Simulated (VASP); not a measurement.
Computed with PBE GGA, VASP's PBE PAW potentials (set 64) (plane waves; VASP).

VASP input:

KPOINTS:
```
Automatic mesh
0
Gamma
  4 4 4
0 0 0
```

**POSCAR**
```
PbF2
1
    0.0000000000     2.9700000000     2.9700000000
    2.9700000000     0.0000000000     2.9700000000
    2.9700000000     2.9700000000     0.0000000000
Pb F
1 2
Direct
  0.0000000000   0.0000000000   0.0000000000
  0.2500000000   0.2500000000   0.2500000000
  0.7500000000   0.7500000000   0.7500000000
```

INCAR:
```
SYSTEM = PbF2
PREC = Normal; ENCUT = 500; LREAL = F
LASPH = T; NBANDS = 192
EDIFF = 1E-8; NELM = 1; ALGO = Exact
ISMEAR = 0; SIGMA = 0.01
GGA = PE
LWAVE = T; LCHARG = F
LOPTICS = T
```

POTCAR, in this order: Pb_d_GW F_GW_new (PBE.64 set). Program: vasp_std. Read from the step before: WAVECAR.

Output of the run:

**OUTCAR**
```
 ion  position               nearest neighbor table
   1  0.000  0.000  0.000-   3 2.57   3 2.57   3 2.57   2 2.57   2 2.57   2 2.57   3 2.57   2 2.57
  LATTYP: Found a face centered cubic cell.
 ALAT       =     5.9400000000
 Subroutine PRICEL returns:
 Original cell was already a primitive cell.
 Subroutine GETGRP returns: Found 48 space group operations
The static configuration has the point symmetry O_h .
The dynamic configuration has the point symmetry O_h .
 Subroutine INISYM returns: Found 48 space group operations
 Subroutine IBZKPT returns following result:
 Found      8 irreducible k-points:

 Following reciprocal coordinates:
            Coordinates               Weight
  0.000000  0.000000  0.000000      1.000000
  0.250000  0.000000  0.000000      8.000000
  0.500000  0.000000  0.000000      4.000000
  0.250000  0.250000  0.000000      6.000000
  0.500000  0.250000  0.000000     24.000000
 -0.250000  0.250000  0.000000     12.000000
  0.500000  0.500000  0.000000      3.000000
 -0.250000  0.500000  0.250000      6.000000
   k-points           NKPTS =      8   k-points in BZ     NKDIM =      8   number of bands    NBANDS=    192
   number of dos      NEDOS =    301   number of ions     NIONS =      3
   total plane-waves  NPLWV =  13824
   dimension x,y,z NGX =    24 NGY =   24 NGZ =   24
   dimension x,y,z NGXF=    48 NGYF=   48 NGZF=   48
   ions per type =               1   2
   PREC   = normal    normal or accurate (medium, high low for compatibility)
   ISTART =      1    job   : 0-new  1-cont  2-samecut
   ICHARG =      0    charge: 1-file 2-atom 10-const
   ISPIN  =      1    spin polarized calculation?
   LNONCOLLINEAR =      F non collinear calculations
   LSORBIT =      F    spin-orbit coupling
   INIWAV =      1    electr: 0-lowe 1-rand  2-diag
   ENCUT  =  500.0 eV  36.75 Ry    6.06 a.u.   7.66  7.66  7.66*2*pi/ulx,y,z
   NELM   =      1;   NELMIN=  2; NELMDL=  0     # of ELM steps
   EDIFF  = 0.1E-07   stopping-criterion for ELM
   LREAL  =      F    real-space projection
...
```

File OSZICAR:
```
       N       E                     dE             d eps       ncg     rms          rms(c)
DIA:   1    -0.143307445774E+02   -0.14331E+02    0.00000E+00     0   0.000E+00
   1 F= -.14330745E+02 E0= -.14330745E+02  d E =0.000000E+00
 imaginary and real dielectric function
```

OUTCAR:
```


 plasma frequency squared (from intraband transitions) (eV^2)
  --------------------------------------------------------------------------------------
       0.000       0.000       0.000
       0.000       0.000       0.000
       0.000       0.000       0.000

 plasma frequency squared (from interband transitions, int dw w eps(2)(w)) (eV^2)
  --------------------------------------------------------------------------------------
     868.520       0.000       0.000       0.000      -0.000       0.000
       0.000      -0.000     868.520       0.000       0.000       0.000
      -0.000      -0.000       0.000      -0.000     868.520       0.000
```
(Selected blocks of OUTCAR.)

### OUTCAR
```
 val. band max:        0.1175174597   @ k =  -0.2500   0.5000   0.2500

 cond. band min:       4.5371787772   @ k =   0.5000   0.5000   0.0000



 k-point     1 :       0.0000    0.0000    0.0000
  band No.  band energies     occupation
      1    -136.8874      2.00000
      2     -20.9215      2.00000
      3     -20.3128      2.00000
      4     -14.2642      2.00000
      5     -14.2642      2.00000
      6     -14.2642      2.00000
      7     -14.2098      2.00000
      8     -14.2098      2.00000
      9      -4.5310      2.00000
     10      -2.3124      2.00000
     11      -2.3121      2.00000
     12      -2.3121      2.00000
     13      -1.8207      2.00000
     14      -1.8204      2.00000
     15      -1.8204      2.00000
     16       6.8894      0.00000
     17       6.8894      0.00000
     18       6.8894      0.00000
     19      10.7478      0.00000
     20      15.2671      0.00000
     21      15.2671      0.00000
     22      17.5910      0.00000
     23      17.5911      0.00000
     24      17.5911      0.00000
     25      17.6549      0.00000
     26      17.6549      0.00000
     27      17.6549      0.00000
     28      23.8607      0.00000
     29      25.1063      0.00000
     30      25.8032      0.00000
     31      25.8032      0.00000
     32      25.8032      0.00000
     33      30.4738      0.00000
     34      30.4738      0.00000
     35      30.4738      0.00000
     36      31.2415      0.00000
     37      31.2415      0.00000
     38      32.0527      0.00000
     39      32.0527      0.00000
     40      32.0527      0.00000
     41      38.8972      0.00000
     42      39.4994      0.00000
     43      39.4994      0.00000
     44      40.6037      0.00000
     45      40.6038      0.00000
     46      40.6038      0.00000
     47      41.0527      0.00000
     48      41.0527      0.00000
     49      41.0527      0.00000
     50      42.1611      0.00000
     51      42.1611      0.00000
     52      42.1611      0.00000
...
```

This step diagonalises once at the density of the orbitals it reads, with no self-consistency cycle of its own, so its total energy is only as good as the convergence of the step before. Unless said otherwise, spin-orbit coupling is left out, though it shifts the bands of the heavy elements here.

The compound is PbF2 in the fluorite structure, the β form. The cell was not relaxed at this level. The k-mesh is coarse (spacing up to 0.46 per Å, 2π included), so the numbers may not be converged in it.
